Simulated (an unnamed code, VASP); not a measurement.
**HfO2 in two plane-wave programs**

One calculation is typed for both programs; each brings its own data sets and cutoff. How far apart do they land? The cell is taken from a series of runs on this material, whose earlier steps may have relaxed, scaled, displaced or heated it; both programs get it as it stands.

Main program and level: unnamed code; plane waves, with VASP 6.6.1 beside it; zone-centre phonons at PBE.

## (1) Starting point

The cell holds 3 atoms: 1 Hf and 2 O. Cell: a = 3.118 Å, b = 3.189 Å, c = 28.700 Å, α = 90.0°, β = 90.0°, γ = 119.3°. Vacuum lies along c.

## (2) VASP: zone-centre phonons, PBE

Second derivatives magnify differences that forces hide, and they need a tight electronic threshold.

Lines of VASP's logs that name or quote its potential files are left out.

Input file INCAR:

```
SYSTEM = HfO2
PREC = Accurate
ENCUT = 600
EDIFF = 1E-08
NELM = 120
ISMEAR = 0
SIGMA = 0.01
LREAL = .FALSE.
ALGO = Normal
GGA = PE
NBANDS = 17
LASPH = .TRUE.
LORBIT = 11
LWAVE = .FALSE.
LCHARG = .FALSE.
ISIF = 2
IBRION = 8
GGA_COMPAT = .FALSE.
EFERMI = MIDGAP
NELMDL = -8
KPAR = 2
```

Input file POSCAR:

```
HfO2
1.0
    3.1181450886      0.0000000000      0.0000000000
   -1.5590725443      2.7814046452      0.0000000000
    0.0000000000      0.0000000000     28.7000000000
Hf O
1 2
Direct
    0.3333307265      0.6666614530      0.3484320557
    0.6666679701      0.3333359402      0.3888127526
    0.6666679701      0.3333359402      0.3080513588
```

Input file KPOINTS:

```
Automatic mesh
0
Gamma
12 12 1
0 0 0
```

The projector-augmented-wave data sets are Hf_pv and O (PBE family, release 64).

Command:

```console
> mpirun -np 2 vasp_std
```

Numbers of over 12 decimals in the logs are rounded to 6 here.

Log:

```text
[banner, memory and clock lines left out]
running    2 mpi-ranks, on    1 nodes
 distrk:  each k-point on    1 cores,    2 groups
 distr:  one band on    1 cores,    1 groups

 POSCAR found type information on POSCAR HfO
 POSCAR found :  2 types and       3 ions
 LDA part: xc-table for (Slater+PW92), standard interpolation
 POSCAR, INCAR and KPOINTS ok, starting setup
 FFT: planning ... GRIDC
 FFT: planning ... GRID_SOFT
 FFT: planning ... GRID
 WAVECAR not read
 entering main loop
       N       E                     dE             d eps       ncg     rms          rms(c)
DAV:   1     0.150329109723E+03    0.15033E+03   -0.10773E+04  1806   0.107E+03
DAV:   2    -0.115468789458E+02   -0.16188E+03   -0.15607E+03  2037   0.222E+02
DAV:   3    -0.334503926251E+02   -0.21904E+02   -0.21832E+02  1792   0.840E+01
DAV:   4    -0.338401765324E+02   -0.38978E+00   -0.38852E+00  2276   0.123E+01
DAV:   5    -0.338437997474E+02   -0.36232E-02   -0.36187E-02  1990   0.114E+00
DAV:   6    -0.338438795883E+02   -0.79841E-04   -0.79805E-04  2152   0.166E-01
DAV:   7    -0.338438823975E+02   -0.28091E-05   -0.28083E-05  2091   0.285E-02
DAV:   8    -0.338438825147E+02   -0.11725E-06   -0.11721E-06  2169   0.564E-03    0.461E+01
DAV:   9    -0.283826454920E+02    0.54612E+01   -0.27166E+01  1622   0.351E+01    0.442E+01
DAV:  10    -0.281626740530E+02    0.21997E+00   -0.17140E+00  1817   0.921E+00    0.327E+01
DAV:  11    -0.281228955781E+02    0.39778E-01   -0.47638E-01  1832   0.617E+00    0.102E+01
DAV:  12    -0.280947297545E+02    0.28166E-01   -0.56267E-02  1645   0.194E+00    0.120E+00
DAV:  13    -0.280947898913E+02   -0.60137E-04   -0.44430E-03  2161   0.466E-01    0.618E-01
DAV:  14    -0.280947485611E+02    0.41330E-04   -0.18632E-04  1962   0.936E-02    0.287E-01
[...]
DAV:  23    -0.280950347916E+02   -0.59356E-05   -0.24812E-07  1861   0.114E-03    0.127E-04
DAV:  24    -0.280950361479E+02   -0.13563E-05   -0.18160E-08  1815   0.351E-04    0.323E-04
DAV:  25    -0.280950370827E+02   -0.93482E-06   -0.16854E-08  1630   0.316E-04    0.223E-04
DAV:  26    -0.280950374293E+02   -0.34653E-06   -0.34742E-09  1735   0.171E-04    0.137E-04
DAV:  27    -0.280950375069E+02   -0.77640E-07   -0.26770E-10  1542   0.888E-05    0.350E-05
DAV:  28    -0.280950375237E+02   -0.16841E-07    0.37819E-10  1131   0.380E-05    0.106E-05
DAV:  29    -0.280950375343E+02   -0.10562E-07    0.38710E-10  1182   0.332E-05    0.605E-06
DAV:  30    -0.280950375388E+02   -0.45125E-08    0.42666E-10  1025   0.200E-05
   1 F= -.28095038E+02 E0= -.28095038E+02  d E =0.000000E+00
 Linear response reoptimize wavefunctions to high precision
DAV:   1    -0.280950375379E+02    0.89767E-09    0.42772E-10  1296   0.697E-06
DAV:   2    -0.280950375379E+02   -0.20009E-10    0.42608E-10   827   0.204E-06
 Linear response DOF=           6
 Linear response progress:
  Degree of freedom:   1/  6
       N       E                     dE             d eps       ncg     rms          rms(c)
RMM:   1    -0.217257214247E+00   -0.21726E+00    0.27866E+00  2931   0.103E+01
RMM:   2    -0.211495748017E+00    0.57615E-02   -0.30042E-02  3896   0.119E+00    0.101E+00
RMM:   3    -0.210697887469E+00    0.79786E-03   -0.10120E-03  4703   0.180E-01    0.572E-01
RMM:   4    -0.209904306350E+00    0.79358E-03   -0.21858E-04  5256   0.982E-02    0.190E-01
RMM:   5    -0.209635900433E+00    0.26841E-03   -0.42986E-05  5336   0.341E-02    0.241E-02
RMM:   6    -0.209652571304E+00   -0.16671E-04   -0.70244E-06  5224   0.118E-02    0.219E-02
RMM:   7    -0.209651158879E+00    0.14124E-05   -0.22617E-06  5813   0.313E-03    0.203E-02
RMM:   8    -0.209640853611E+00    0.10305E-04   -0.47066E-07  5058   0.227E-03    0.753E-03
RMM:   9    -0.209642027842E+00   -0.11742E-05   -0.53956E-06  5350   0.825E-04    0.352E-03
RMM:  10    -0.209641673346E+00    0.35450E-06   -0.39884E-06  5843   0.297E-04    0.984E-04
RMM:  11    -0.209641590383E+00    0.82962E-07   -0.14764E-06  5539   0.114E-04    0.228E-04
RMM:  12    -0.209641667528E+00   -0.77145E-07   -0.98205E-07  5886   0.558E-05    0.166E-04
RMM:  13    -0.209641713771E+00   -0.46243E-07   -0.55132E-07  5721   0.312E-05    0.603E-06
RMM:  14    -0.209641727662E+00   -0.13891E-07   -0.30165E-07  5542   0.182E-05    0.401E-05
RMM:  15    -0.209641730716E+00   -0.30542E-08   -0.17757E-07  4994   0.128E-05    0.826E-06
RMM:  16    -0.209641730437E+00    0.27912E-09   -0.97891E-08  4240   0.965E-06    0.770E-07
 first order change of Fermi-energy   0.33776E-03
 force on displaced ion       1 direction 1 : -11.457   0.002   0.000
 Linear response progress:
  Degree of freedom:   2/  6
       N       E                     dE             d eps       ncg     rms          rms(c)
RMM:   1    -0.219771750061E+00   -0.21977E+00    0.27171E+00  1692   0.103E+01
RMM:   2    -0.213645445590E+00    0.61263E-02   -0.30220E-02  2261   0.118E+00    0.991E-01
RMM:   3    -0.212842823910E+00    0.80262E-03   -0.96846E-04  2741   0.179E-01    0.558E-01
RMM:   4    -0.212085893005E+00    0.75693E-03   -0.16938E-04  2997   0.947E-02    0.191E-01
RMM:   5    -0.211813098365E+00    0.27279E-03   -0.16611E-05  3043   0.347E-02    0.212E-02
RMM:   6    -0.211831961244E+00   -0.18863E-04   -0.29068E-05  3007   0.120E-02    0.198E-02
RMM:   7    -0.211829527147E+00    0.24341E-05   -0.13688E-05  3325   0.326E-03    0.178E-02
[...]
RMM:  11    -0.301044825476E+00    0.83750E-06   -0.18724E-05  2887   0.351E-03    0.284E-03
RMM:  12    -0.301045331689E+00   -0.50621E-06   -0.80344E-06  2808   0.241E-03    0.174E-03
RMM:  13    -0.301045099758E+00    0.23193E-06    0.33968E-06  2883   0.102E-03    0.125E-03
RMM:  14    -0.301046244910E+00   -0.11452E-05    0.69156E-07  2902   0.985E-04    0.677E-04
RMM:  15    -0.301045824234E+00    0.42068E-06   -0.32228E-06  2946   0.334E-04    0.231E-04
RMM:  16    -0.301045564984E+00    0.25925E-06   -0.13039E-06  2909   0.245E-04    0.113E-04
RMM:  17    -0.301045636692E+00   -0.71708E-07    0.19923E-08  2847   0.167E-04    0.805E-05
RMM:  18    -0.301045635205E+00    0.14863E-08    0.80032E-08  2971   0.701E-05    0.606E-05
 first order change of Fermi-energy   0.10815E-03
 force on displaced ion       1 direction 3 :  -0.000  -0.003 -26.099
 Linear response progress:
  Degree of freedom:   4/  6
       N       E                     dE             d eps       ncg     rms          rms(c)
RMM:   1    -0.360639812341E+00   -0.36064E+00    0.30486E-01  5767   0.382E+00
RMM:   2    -0.357489838547E+00    0.31500E-02   -0.84374E-03  3828   0.621E-01    0.578E-01
RMM:   3    -0.358767548053E+00   -0.12777E-02   -0.73042E-04  3848   0.177E-01    0.348E-01
RMM:   4    -0.361100660223E+00   -0.23331E-02   -0.68064E-04  3741   0.181E-01    0.297E-02
RMM:   5    -0.360776120550E+00    0.32454E-03   -0.41983E-05  4138   0.358E-02    0.203E-02
RMM:   6    -0.360665789267E+00    0.11033E-03   -0.37043E-06  4299   0.126E-02    0.104E-02
RMM:   7    -0.360670525466E+00   -0.47362E-05   -0.40525E-07  4421   0.347E-03    0.616E-03
RMM:   8    -0.360669590004E+00    0.93546E-06   -0.28297E-08  4709   0.105E-03    0.399E-03
RMM:   9    -0.360672010555E+00   -0.24206E-05   -0.13231E-08  4596   0.600E-04    0.191E-03
RMM:  10    -0.360673965219E+00   -0.19547E-05   -0.49853E-09  4528   0.550E-04    0.253E-04
RMM:  11    -0.360673157160E+00    0.80806E-06   -0.25448E-09  4436   0.112E-04    0.570E-05
RMM:  12    -0.360673239738E+00   -0.82577E-07   -0.37022E-09  4906   0.380E-05    0.271E-05
RMM:  13    -0.360673319070E+00   -0.79333E-07    0.15575E-09  4838   0.194E-05    0.161E-05
RMM:  14    -0.360673304904E+00    0.14167E-07   -0.13898E-08  4676   0.150E-05    0.548E-06
RMM:  15    -0.360673310595E+00   -0.56909E-08   -0.80001E-09  3989   0.131E-05    0.288E-06
 first order change of Fermi-energy  -0.39607E-04
 force on displaced ion       2 direction 1 :  -1.379   0.050  -0.004
 Linear response progress:
  Degree of freedom:   5/  6
       N       E                     dE             d eps       ncg     rms          rms(c)
RMM:   1    -0.361836121791E+00   -0.36184E+00    0.30017E-01  3323   0.381E+00
RMM:   2    -0.357916349322E+00    0.39198E-02   -0.84270E-03  2209   0.620E-01    0.568E-01
RMM:   3    -0.359174828464E+00   -0.12585E-02   -0.77896E-04  2245   0.180E-01    0.343E-01
RMM:   4    -0.361487826271E+00   -0.23130E-02   -0.71128E-04  2162   0.183E-01    0.304E-02
RMM:   5    -0.361145558625E+00    0.34227E-03   -0.46228E-05  2461   0.377E-02    0.218E-02
RMM:   6    -0.361041593278E+00    0.10397E-03   -0.55039E-06  2553   0.138E-02    0.125E-02
RMM:   7    -0.361026380037E+00    0.15213E-04   -0.43991E-07  2687   0.338E-03    0.108E-02
RMM:   8    -0.361037217445E+00   -0.10837E-04   -0.13469E-07  2507   0.221E-03    0.380E-03
RMM:   9    -0.361035657057E+00    0.15604E-05   -0.29451E-08  2558   0.136E-03    0.561E-04
RMM:  10    -0.361038010533E+00   -0.23535E-05   -0.33003E-09  2703   0.299E-04    0.367E-04
RMM:  11    -0.361038712325E+00   -0.70179E-06   -0.16605E-09  2574   0.165E-04    0.636E-05
RMM:  12    -0.361038661474E+00    0.50850E-07   -0.21852E-09  2684   0.440E-05    0.380E-05
RMM:  13    -0.361038770395E+00   -0.10892E-06   -0.75501E-09  2729   0.470E-05    0.214E-05
RMM:  14    -0.361038759821E+00    0.10574E-07   -0.20806E-08  2687   0.251E-05    0.738E-06
RMM:  15    -0.361038733046E+00    0.26775E-07   -0.22804E-08  2709   0.371E-05    0.451E-06
RMM:  16    -0.361038740380E+00   -0.73341E-08   -0.13704E-08  2757   0.269E-05    0.459E-06
 first order change of Fermi-energy  -0.76157E+00
 force on displaced ion       2 direction 2 :   0.000  -1.138   0.521
 Linear response progress:
  Degree of freedom:   6/  6
       N       E                     dE             d eps       ncg     rms          rms(c)
RMM:   1    -0.406399034468E+00   -0.40640E+00    0.26898E-01  3156   0.370E+00
RMM:   2    -0.398969241659E+00    0.74298E-02   -0.82541E-03  2152   0.600E-01    0.578E-01
RMM:   3    -0.399508347283E+00   -0.53911E-03   -0.14257E-03  2308   0.217E-01    0.422E-01
RMM:   4    -0.401039358528E+00   -0.15310E-02   -0.19464E-03  2440   0.246E-01    0.103E-01
RMM:   5    -0.400783480060E+00    0.25588E-03   -0.30373E-04  2283   0.993E-02    0.360E-02
RMM:   6    -0.400581584345E+00    0.20190E-03   -0.21578E-05  2509   0.261E-02    0.220E-02
RMM:   7    -0.400444932949E+00    0.13665E-03   -0.31296E-06  2535   0.140E-02    0.909E-03
RMM:   8    -0.400421496952E+00    0.23436E-04   -0.11167E-06  2518   0.394E-03    0.400E-03
RMM:   9    -0.400389910906E+00    0.31586E-04   -0.85058E-07  2510   0.313E-03    0.131E-03
RMM:  10    -0.400364145351E+00    0.25766E-04   -0.28414E-06  2665   0.473E-03    0.248E-03
RMM:  11    -0.400351684955E+00    0.12460E-04   -0.58103E-07  2637   0.185E-03    0.632E-04
RMM:  12    -0.400344920334E+00    0.67646E-05   -0.25018E-07  2729   0.119E-03    0.177E-04
RMM:  13    -0.400342926184E+00    0.19941E-05   -0.27448E-07  2793   0.961E-04    0.409E-04
RMM:  14    -0.400341913542E+00    0.10126E-05   -0.51658E-07  2763   0.411E-04    0.503E-05
RMM:  15    -0.400341158572E+00    0.75497E-06   -0.14765E-06  2789   0.223E-04    0.759E-05
RMM:  16    -0.400340684597E+00    0.47397E-06   -0.90907E-07  2793   0.153E-04    0.727E-05
RMM:  17    -0.400340480298E+00    0.20430E-06   -0.57104E-07  2766   0.111E-04    0.747E-06
RMM:  18    -0.400340422719E+00    0.57579E-07   -0.30690E-07  2768   0.846E-05    0.191E-05
RMM:  19    -0.400340383610E+00    0.39109E-07   -0.22653E-07  2645   0.668E-05    0.266E-06
RMM:  20    -0.400340373480E+00    0.10130E-07   -0.17706E-07  2557   0.286E-05    0.171E-06
RMM:  21    -0.400340362637E+00    0.10843E-07   -0.10804E-07  2524   0.256E-05    0.164E-06
RMM:  22    -0.400340355245E+00    0.73917E-08   -0.78183E-08  2494   0.202E-05    0.114E-06
 first order change of Fermi-energy  -0.25035E+01
 force on displaced ion       2 direction 3 :   0.000   0.543 -20.051
 Linear response finished
```

From OUTCAR (step 2):

```text
ion  position               nearest neighbor table
   1  0.333  0.667  0.348-   2 2.15   3 2.15   2 2.15   3 2.15   2 2.19   3 2.19
   2  0.667  0.333  0.389-   1 2.15   1 2.15   1 2.19
   3  0.667  0.333  0.308-   1 2.15   1 2.15   1 2.19

  LATTYP: Found a base centered orthorhombic cell.
 ALAT       =     3.1181450886
 B/A-ratio  =     1.7840123318
 C/A-ratio  =     9.2041900503

 Subroutine GETGRP returns: Found  4 space group operations
 (whereof  2 operations were pure point group operations)

The static configuration has the point symmetry C_1h.
 The point group associated with its full space group is C_2v.

 Found     43 irreducible k-points:

   k-points           NKPTS =     43   k-points in BZ     NKDIM =     43   number of bands    NBANDS=     17

   dimension x,y,z NGX =    28 NGY =   28 NGZ =  240
   dimension x,y,z NGXF=    56 NGYF=   56 NGZF=  480

   ENCUT  =  600.0 eV  44.10 Ry    6.64 a.u.   6.23  6.37 57.32*2*pi/ulx,y,z

   NELECT =      22.0000    total number of electrons

 k-points in reciprocal lattice and weights: Automatic mesh
   0.00000000  0.00000000  0.00000000       0.007
   0.08333333  0.00000000  0.00000000       0.028
   0.16666667  0.00000000  0.00000000       0.028
   0.25000000  0.00000000  0.00000000       0.028
   0.33333333  0.00000000  0.00000000       0.028
   0.41666667 -0.00000000  0.00000000       0.028
   0.50000000  0.00000000  0.00000000       0.014
   0.00000000  0.08333333  0.00000000       0.014
   0.08333333  0.08333333  0.00000000       0.028
[...]
0.16666667  0.41666667  0.00000000       0.014
   0.00000000  0.50000000  0.00000000       0.007

 average (electrostatic) potential at core
       1 -48.2523       2 -80.2431       3 -80.2431

  Total       -1.7043362     -3.1045181     -0.4287089      0.0000000      0.0000000      0.0000000
  in kB      -10.9704250    -19.9830783     -2.7595021      0.0000000      0.0000000      0.0000000
  external PRESSURE =     -11.2376685 kB  Pullay stress =       0.0000000 kB

  energy-cutoff  :      600.00
  volume of cell :      248.91
      direct lattice vectors                 reciprocal lattice vectors
     3.118145089  0.000000000  0.000000000     0.320703486  0.179765285  0.000000000
    -1.559072544  2.781404645  0.000000000     0.000000000  0.359530571  0.000000000
     0.000000000  0.000000000 28.700000000     0.000000000  0.000000000  0.034843206

 POSITION                                       TOTAL-FORCE (eV/Angst)
 -----------------------------------------------------------------------------------
      0.00000      1.85426     10.00000         0.000000     -0.013521     -0.000000
      1.55907      0.92714     11.15893         0.000000      0.006761     -0.149252
      1.55907      0.92714      8.84107         0.000000      0.006761      0.149252
 -----------------------------------------------------------------------------------
    total drift:                                0.000001      0.000277     -0.000112

 Eigenvectors and eigenvalues of the dynamical matrix
 ----------------------------------------------------

   1 f  =   20.332184 THz   127.750878 2PiTHz  678.208649 cm-1    84.087118 meV
             X         Y         Z           dx          dy          dz
      0.000000  1.854255 10.000000     0.000000   -0.009902   -0.000000
      1.559073  0.927142 11.158926    -0.000000    0.016125   -0.706888
      1.559073  0.927142  8.841074    -0.000000    0.016125    0.706888

   2 f  =   15.343764 THz    96.407714 2PiTHz  511.812885 cm-1    63.456682 meV
             X         Y         Z           dx          dy          dz
      0.000000  1.854255 10.000000     0.000000   -0.000000    0.389664
      1.559073  0.927142 11.158926    -0.000000    0.024566   -0.650751
      1.559073  0.927142  8.841074    -0.000000   -0.024566   -0.650751

   3 f  =   10.165793 THz    63.873563 2PiTHz  339.094363 cm-1    42.042324 meV
             X         Y         Z           dx          dy          dz
      0.000000  1.854255 10.000000     0.389609   -0.000000    0.000000
      1.559073  0.927142 11.158926    -0.651231   -0.000000    0.000000
      1.559073  0.927142  8.841074    -0.651231   -0.000000    0.000000

   4 f  =    9.920052 THz    62.329524 2PiTHz  330.897312 cm-1    41.026019 meV
             X         Y         Z           dx          dy          dz
      0.000000  1.854255 10.000000    -0.000000    0.389576    0.000000
      1.559073  0.927142 11.158926     0.000000   -0.651004   -0.017579
      1.559073  0.927142  8.841074     0.000000   -0.651004    0.017579

   5 f  =    0.007794 THz     0.048972 2PiTHz    0.259982 cm-1     0.032234 meV
             X         Y         Z           dx          dy          dz
      0.000000  1.854255 10.000000     0.000000   -0.000000   -0.920842
      1.559073  0.927142 11.158926     0.000000   -0.000786   -0.275726
      1.559073  0.927142  8.841074     0.000000    0.000786   -0.275726

   6 f/i=    0.003273 THz     0.020565 2PiTHz    0.109176 cm-1     0.013536 meV
             X         Y         Z           dx          dy          dz
      0.000000  1.854255 10.000000     0.920980    0.000000    0.000000
      1.559073  0.927142 11.158926     0.275495    0.000000    0.000000
      1.559073  0.927142  8.841074     0.275495    0.000000    0.000000

   7 f/i=    0.005137 THz     0.032274 2PiTHz    0.171335 cm-1     0.021243 meV
             X         Y         Z           dx          dy          dz
      0.000000  1.854255 10.000000     0.000000   -0.920941    0.000000
      1.559073  0.927142 11.158926     0.000000   -0.275561    0.000165
      1.559073  0.927142  8.841074     0.000000   -0.275561   -0.000165

   8 f/i=    6.747290 THz    42.394473 2PiTHz  225.065365 cm-1    27.904536 meV
             X         Y         Z           dx          dy          dz
      0.000000  1.854255 10.000000     0.000000   -0.000000    0.000000
      1.559073  0.927142 11.158926    -0.707107   -0.000000    0.000000
      1.559073  0.927142  8.841074     0.707107   -0.000000    0.000000

   9 f/i=    7.013854 THz    44.069347 2PiTHz  233.957000 cm-1    29.006958 meV
             X         Y         Z           dx          dy          dz
      0.000000  1.854255 10.000000    -0.000000   -0.000000    0.014569
      1.559073  0.927142 11.158926    -0.000000   -0.706679   -0.022315
      1.559073  0.927142  8.841074    -0.000000    0.706679   -0.022315

 ELASTIC MODULI CONTR FROM IONIC RELAXATION (kBar)
 Direction    XX          YY          ZZ          XY          YZ          ZX
 --------------------------------------------------------------------------------
 XX         -13.3106    -12.8661    -79.2359      0.0000     -0.0000      0.0000
 YY         -12.8661    -19.0874    -74.3842     -0.0000     -0.0000     -0.0000
 ZZ         -79.2359    -74.3842   -472.4089      0.0000     -0.0000      0.0000
 XY           0.0000     -0.0000      0.0000     -0.5841      0.0000     -0.0000
 YZ          -0.0000      0.0000     -0.0000      0.0000     -0.4329     -0.0000
 ZX           0.0000     -0.0000      0.0000     -0.0000     -0.0000     -0.0000
 --------------------------------------------------------------------------------
```

Harder data sets than Hf_pv exist (the GW ones), and pressures, volumes and forces can shift noticeably with them.

[end of part 1 of 2]

[Lines on the potential files, build, host, timing and source positions are cut from VASP's logs without a mark.]

[Logs are printed without paths, hosts, clocks, repeated set-up lines and the standing remarks that a program may print on its own settings, such as how far it seeks lower states.]

[Hosts, paths, dates, database ids (printed as entryN), source tags and the programs' standing remarks are cut or masked in the printed files.]
